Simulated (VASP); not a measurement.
# Sn2Bi2O (P-3m1) in VASP: relaxation of cell and atoms with PBE

Aim: the relaxation of cell and atoms of Sn2Bi2O with PBE.

Program: VASP 6.6.1. These are calculated values, not measurements. Logs are shortened: lines on timing, memory, paths and dates and some standing lists are left out, and cuts for length are marked.

## (1) Starting point

Symmetry: P-3m1, No. 164, trigonal system. The conventional cell has a = 4.731 Å, b = 4.731 Å, c = 7.569 Å, α = 90.00°, β = 90.00°, γ = 120.00°. Around Sn (site symmetry 3m) lie 4 Bi at 2.82 to 2.86 Å. Bi (site symmetry 3m) is surrounded by 4 Sn at 2.82 to 2.86 Å. Around O (site symmetry -3m) lie 6 Bi at 3.39 Å and 6 Sn at 3.85 Å.

The cell was built by a generator and needn't be a form met in nature.

## (2) Relaxation of cell and atoms, PBE

Contents of INCAR:

```
ALGO = Fast
EDIFF = 1E-4
EDIFFG = -0.08
ENCUT = 520
GGA = PE
IBRION = 2
ISIF = 3
ISMEAR = 0
LASPH = True
LCHARG = False
LREAL = False
LWAVE = False
NELM = 60
NSW = 24
PREC = Normal
SIGMA = 0.15
```

Contents of KPOINTS:

```
k-points
0
Gamma
  4 4 2
```

Contents of POSCAR:

```
Sn2Bi2O
1.0
    4.7307319200      0.0000000000      0.0000000000
   -2.3653659600      4.0969340200      0.0000000000
    0.0000000000      0.0000000000      7.5689448600
Sn Bi O
2 2 1
Direct
    0.3333333300      0.6666666700      0.6417999900
    0.6666666700      0.3333333300      0.3582000100
    0.3333333300      0.6666666700      0.2642999900
    0.6666666700      0.3333333300      0.7357000100
    0.0000000000      0.0000000000      0.0000000000
```

Potentials or basis: VASP PAW PBE potentials, release 64 (Sn_d, Bi_d, O).

The run is started by

```bash
$ cat potpaw_PBE.64/Sn_d/POTCAR potpaw_PBE.64/Bi_d/POTCAR potpaw_PBE.64/O/POTCAR > POTCAR
$ mpirun -np 1 vasp_std > vasp.out
```

OUTCAR:

```text
EDIFF = 1E-4
   EDIFFG = -0.08
   ENCUT = 520
   GGA = PE
   IBRION = 2
   ISIF = 3
   ISMEAR = 0
   LASPH = True
   LREAL = False
   NELM = 60
   NSW = 24
   PREC = Normal

 ion  position               nearest neighbor table
   1  0.333  0.667  0.642-   4 2.82   4 2.82   4 2.82   3 2.86   2 3.47   2 3.47   2 3.47
   2  0.667  0.333  0.358-   3 2.82   3 2.82   3 2.82   4 2.86   1 3.47   1 3.47   1 3.47
   3  0.333  0.667  0.264-   2 2.82   2 2.82   2 2.82   1 2.86
   4  0.667  0.333  0.736-   1 2.82   1 2.82   1 2.82   2 2.86
   5  0.000  0.000  0.000-

  LATTYP: Found a hexagonal cell.
 ALAT       =     4.7307319200
 C/A-ratio  =     1.5999521825

  Lattice vectors:

 A1 = (   4.7307319200,   0.0000000000,   0.0000000000)
 A2 = (  -2.3653659600,   4.0969340200,   0.0000000000)
 A3 = (   0.0000000000,   0.0000000000,   7.5689448600)

Analysis of symmetry for initial positions (statically):
=====================================================================
 Subroutine PRICEL returns:
 Original cell was already a primitive cell.

 Routine SETGRP: Setting up the symmetry group for a
 hexagonal supercell.

 Subroutine GETGRP returns: Found 12 space group operations
 (whereof 12 operations were pure point group operations)
 out of a pool of 24 trial point group operations.

The static configuration has the point symmetry D_3d.

Analysis of symmetry for dynamics (positions and initial velocities):
=====================================================================
 Subroutine PRICEL returns:
 Original cell was already a primitive cell.

 Routine SETGRP: Setting up the symmetry group for a
 hexagonal supercell.

 Subroutine GETGRP returns: Found 12 space group operations
 (whereof 12 operations were pure point group operations)
 out of a pool of 24 trial point group operations.

The dynamic configuration has the point symmetry D_3d.

 Subroutine INISYM returns: Found 12 space group operations
 (whereof 12 operations are pure point group operations),
 and found     1 'primitive' translations

----------------------------------------------------------------------------------------

                                     Primitive cell

  volume of cell :     146.6975

  direct lattice vectors                    reciprocal lattice vectors
     4.730731920  0.000000000  0.000000000     0.211383781  0.122042483  0.000000000
    -2.365365960  4.096934020  0.000000000     0.000000000  0.244084966  0.000000000
     0.000000000  0.000000000  7.568944860     0.000000000  0.000000000  0.132118812

  length of vectors
     4.730731920  4.730731919  7.568944860     0.244084966  0.244084966  0.132118812

  position of ions in fractional coordinates (direct lattice)
     0.333333330  0.666666670  0.641799990
     0.666666670  0.333333330  0.358200010
     0.333333330  0.666666670  0.264299990
     0.666666670  0.333333330  0.735700010
     0.000000000  0.000000000  0.000000000

  ion indices of the primitive-cell ions
   primitive index   ion index
                 1           1
                 2           2
                 3           3
                 4           4
                 5           5

----------------------------------------------------------------------------------------

 KPOINTS: k-points

Automatic generation of k-mesh.
 Grid dimensions read from file:
 generate k-points for:    4    4    2

 Generating k-lattice:

  Cartesian coordinates                     Fractional coordinates (reciprocal lattice)
     0.052845945  0.030510621  0.000000000     0.250000000  0.000000000  0.000000000
     0.000000000  0.061021241  0.000000000     0.000000000  0.250000000  0.000000000
     0.000000000  0.000000000  0.066059406     0.000000000  0.000000000  0.500000000

  Length of vectors
     0.061021241  0.061021241  0.066059406

  Shift w.r.t. Gamma in fractional coordinates (k-lattice)
     0.000000000  0.000000000  0.000000000

 Subroutine IBZKPT returns following result:
 ===========================================

 Found      8 irreducible k-points:

 Following reciprocal coordinates:
            Coordinates               Weight
  0.000000  0.000000  0.000000      1.000000
  0.250000  0.000000  0.000000      6.000000
  0.500000  0.000000  0.000000      3.000000
  0.250000  0.250000  0.000000      6.000000
  0.000000  0.000000  0.500000      1.000000
  0.250000  0.000000  0.500000      6.000000
  0.500000  0.000000  0.500000      3.000000
  0.250000  0.250000  0.500000      6.000000
   k-points           NKPTS =      8   k-points in BZ     NKDIM =      8   number of bands    NBANDS=     38
   number of dos      NEDOS =    301   number of ions     NIONS =      5
   total plane-waves  NPLWV =  32928
   dimension x,y,z NGX =    28 NGY =   28 NGZ =   42
   dimension x,y,z NGXF=    56 NGYF=   56 NGZF=   84
   ions per type =               2   2   1
   NGX,Y,Z   is equivalent  to a cutoff of   9.84,  9.84,  9.22 a.u.
   NGXF,Y,Z  is equivalent  to a cutoff of  19.68, 19.68, 18.45 a.u.
 SYSTEM =  unknown system
   PREC   = normal    normal or accurate (medium, high low for compatibility)
   ISTART =      0    job   : 0-new  1-cont  2-samecut
   ICHARG =      2    charge: 1-file 2-atom 10-const
   ISPIN  =      1    spin polarized calculation?
   LNONCOLLINEAR =      F non collinear calculations
   LSORBIT =      F    spin-orbit coupling
   LASPH  =      T    aspherical Exc in radial PAW
   ENCUT  =  520.0 eV  38.22 Ry    6.18 a.u.   8.80  8.80 14.07*2*pi/ulx,y,z
   NELM   =     60;   NELMIN=  2; NELMDL= -5     # of ELM steps
   EDIFF  = 0.1E-03   stopping-criterion for ELM
   LREAL  =      F    real-space projection
   EDIFFG = -.8E-01   stopping-criterion for IOM
   NSW    =     24    number of steps for IOM
   IBRION =      2    ionic relax: 0-MD 1-quasi-New 2-CG
   NFREE  =      1    steps in history (QN), initial steepest desc. (CG)
   ISIF   =      3    stress and relaxation
   ISYM   =      2    0-nonsym 1-usesym 2-fastsym
   POTIM  = 0.5000    time-step for ionic-motion
   TEBEG  =    0.0;   TEEND  =   0.0 temperature during run
   PSTRESS=    0.0 pullay stress
   NELECT =      64.0000    total number of electrons
   NUPDOWN=      -1.0000    fix difference up-down
   EMIN   =  10.00;   EMAX   =-10.00  energy-range for DOS
   EFERMI =   0.00;   METHOD = LEGACY
   ISMEAR =     0;   SIGMA  =   0.15  broadening in eV -4-tet -1-fermi 0-gaus
   EFERMI_NEDOS =   21; number of points for ismear=-14 and -15
   IALGO  =     68    algorithm
   IMIX   =      4    mixing-type and parameters
     AMIX     =   0.40;   BMIX     =  1.00
     AMIX_MAG =   1.60;   BMIX_MAG =  1.00
  volume/ion in A,a.u.               =      29.34       197.99
  Fermi-wavevector in a.u.,A,eV,Ry     =   1.241635  2.346350 20.975523  1.541657
  Thomas-Fermi vector in A             =   2.376024
   LORBIT       =      0    0 simple, 1 ext, 2 COOP (PROOUT), +10 PAW based schemes
   GGA     = PE    functional components
   LHFCALC =     F    Hartree Fock is set to
   AEXX    =    0.0000 exact exchange contribution
   IVDW    =     0    specifies the selected vdW correction
   LEPSILON=     F    determine dielectric tensor
   LRPA    =     F    only Hartree local field effects (RPA)
 conjugate gradient relaxation of ions
 non-spin polarized calculation
 RMM-DIIS sequential band-by-band and
 Gauss-broadening in eV      SIGMA  =   0.15
  energy-cutoff  :      520.00
  volume of cell :      146.70
 maximum number of plane-waves:      3988
   NGX = 17   NGY = 17   NGZ = 29

--------------------------------------- Ionic step        1  -------------------------------------------

 number of electron      64.0000020 magnetization

 Free energy of the ion-electron system (eV)
  ---------------------------------------------------
  ext. energy  EPLUGINS =         0.00000000
  ---------------------------------------------------
  free energy    TOTEN  =       -17.41280587 eV

  energy without entropy =      -17.32514905  energy(sigma->0) =      -17.36897746

------------------------ aborting loop because EDIFF is reached ----------------------------------------

  FORCE on cell =-STRESS in cart. coord.  units (eV):
  Direction    XX          YY          ZZ          XY          YZ          ZX
  --------------------------------------------------------------------------------------
  -------------------------------------------------------------------------------------
  Total        6.7353297      6.7353297      7.2265247      0.0000000      0.0000000     -0.0000000
  in kB       73.5608590     73.5608590     78.9255146      0.0000000      0.0000000     -0.0000000
  external PRESSURE =      75.3490775 kB  Pullay stress =       0.0000000 kB
[... 98 lines left out ...]
  FREE ENERGIE OF THE ION-ELECTRON SYSTEM (eV)
  ---------------------------------------------------
  free  energy   TOTEN  =       -18.3008371869 eV

  energy  without entropy=      -18.2172652476  energy(sigma->0) =      -18.25905122

 E-fermi :   4.0285     XC(G=0):  -8.8068

 val. band max:        4.0066962404   @ k =   0.5000   0.0000   0.0000
 cond. band min:       4.0299435919   @ k =   0.5000   0.0000   0.5000
 fundamental gap:      0.0232473515
 Fermi energy:         4.0284956507

 k-point     1 :       0.0000    0.0000    0.0000
  band No.  band energies     occupation
      1     -18.4617      2.00000
      2     -18.4583      2.00000
      3     -18.4583      2.00000
      4     -18.4577      2.00000
      5     -18.4559      2.00000
      6     -18.4559      2.00000
[... 317 lines left out ...]
     37       7.0531      0.00000
     38       8.3483      0.00000

 E-fermi :   6.8591     XC(G=0):  -9.9599

 val. band max:        6.7863248777   @ k =   0.2500   0.2500   0.5000
 cond. band min:       6.9741308475   @ k =   0.5000   0.0000   0.5000
 fundamental gap:      0.1878059697
 Fermi energy:         6.8590621631

 k-point     1 :       0.0000    0.0000    0.0000
  band No.  band energies     occupation
      1     -16.4266      2.00000
      2     -16.4266      2.00000
      3     -16.3338      2.00000
      4     -16.3338      2.00000
      5     -16.3023      2.00000
      6     -16.2088      2.00000
[... 317 lines left out ...]
     37      10.3844      0.00000
     38      10.7074      0.00000

[... ionic steps 4 to 15 ...]

--------------------------------------- Ionic step       16  -------------------------------------------

 number of electron      64.0000007 magnetization

------------------------ aborting loop because EDIFF is reached ----------------------------------------

  FORCE on cell =-STRESS in cart. coord.  units (eV):
  Direction    XX          YY          ZZ          XY          YZ          ZX
  --------------------------------------------------------------------------------------
  -------------------------------------------------------------------------------------
  Total        0.8174834      0.8174834      1.1503635      0.0000000      0.0000000     -0.0000000
  in kB       10.2199743     10.2199742     14.3815593      0.0000000      0.0000000     -0.0000000
  external PRESSURE =      11.6071693 kB  Pullay stress =       0.0000000 kB
[... 63 lines left out ...]
  energy  without entropy=      -20.2781417372  energy(sigma->0) =      -20.29614286

--------------------------------------- Ionic step       18  -------------------------------------------

 number of electron      64.0000050 magnetization

 Free energy of the ion-electron system (eV)
  ---------------------------------------------------
  ext. energy  EPLUGINS =         0.00000000
  ---------------------------------------------------
  free energy    TOTEN  =       -20.31445166 eV

  energy without entropy =      -20.28005465  energy(sigma->0) =      -20.29725316

 E-fermi :   7.1259     XC(G=0): -10.0289

 val. band max:        7.0753427417   @ k =   0.2500   0.2500   0.5000
 cond. band min:       7.2189491575   @ k =   0.2500   0.0000   0.0000
 fundamental gap:      0.1436064157
 Fermi energy:         7.1258597300

 k-point     1 :       0.0000    0.0000    0.0000
  band No.  band energies     occupation
      1     -16.2457      2.00000
      2     -16.2457      2.00000
      3     -16.1635      2.00000
      4     -16.1635      2.00000
      5     -16.1435      2.00000
      6     -16.0593      2.00000
[... 349 lines left out ...]
  FREE ENERGIE OF THE ION-ELECTRON SYSTEM (eV)
  ---------------------------------------------------
  free  energy   TOTEN  =       -20.3144516563 eV

  energy  without entropy=      -20.2800546542  energy(sigma->0) =      -20.29725316

 reached required accuracy - stopping structural energy minimisation
```

Run time: 5.5 min. Hardware: 1 thread of Intel Xeon Platinum 8488C (Sapphire Rapids), shared host; peak memory 0.22 GiB.

Results:

* Free energy: -20.3145 eV
* Relaxed volume: 26.12 Å³/atom
* Relaxed cell: a = 4.491 Å, b = 4.491 Å, c = 7.476 Å, α = 90.00°, β = 90.00°, γ = 120.00°
* Space group after relaxing (to 0.05 Å): P-3m1 (No. 164)
* Energy gained by relaxing: 580.3 meV/atom
* Ionic steps: 18
* Pressure after relaxing: -0.1 GPa
* Largest force after relaxing: 0.049 eV/Å
* Band gap on the k mesh: none (metal or under the smearing width)

Forces on the atoms (eV/Å):
```
Sn   0.000  0.000 -0.049
Sn   0.000  0.000  0.049
Bi   0.000  0.000  0.000
Bi   0.000  0.000  0.000
O    0.000  0.000  0.000
```

Stress tensor (GPa, compression positive):
```
-0.20  0.00  0.00
 0.00 -0.20  0.00
 0.00  0.00  0.17
```

Step by step:
```tsv
step	energy change (eV)	largest force (eV/Å)	pressure (GPa)	volume (Å³)
1	0.0000	3.3453	7.53	146.70
2	-0.8318	0.8921	-3.62	177.98
3	-0.8880	1.2882	-1.90	170.39
4	-1.1582	1.3035	-1.80	164.75
5	-1.9438	1.2442	-1.46	148.56
6	133.8630	1.1495	19.80	119.37
7	-2.2997	1.0885	0.07	138.01
8	-2.4867	0.6339	2.30	128.47
9	-2.4935	0.5750	2.79	126.38
10	-2.6995	0.4355	-0.48	131.94
11	-2.7568	0.4427	-1.78	135.71
12	-2.7990	0.7377	0.57	130.81
13	-2.8254	0.4730	-0.42	132.42
14	-2.8688	0.2935	-0.21	130.28
15	-2.8810	0.0358	1.85	126.80
16	-2.8857	0.1600	1.16	128.16
17	-2.9013	0.0860	-0.32	131.13
18	-2.9016	0.0487	-0.08	130.60
```

Final structure:
```yaml
crystal:
  lattice:
    - [4.49127, 0.00000, 0.00000]
    - [-2.24563, 3.88955, 0.00000]
    - [0.00000, 0.00000, 7.47637]
  atoms:
    - { symbol: Sn, position: [0.33333, 0.66667, 0.60911] }
    - { symbol: Sn, position: [0.66667, 0.33333, 0.39089] }
    - { symbol: Bi, position: [0.33333, 0.66667, 0.12622] }
    - { symbol: Bi, position: [0.66667, 0.33333, 0.87378] }
    - { symbol: O, position: [0.00000, 0.00000, 0.00000] }
```

Caveat: the k mesh is coarse (spacing up to 0.42 Å⁻¹), so the values aren't converged; spin-orbit coupling is left out, which moves the levels of the heavy elements; the relaxation stopped at a loose force limit of 0.08 eV/Å, so its end isn't a converged minimum.
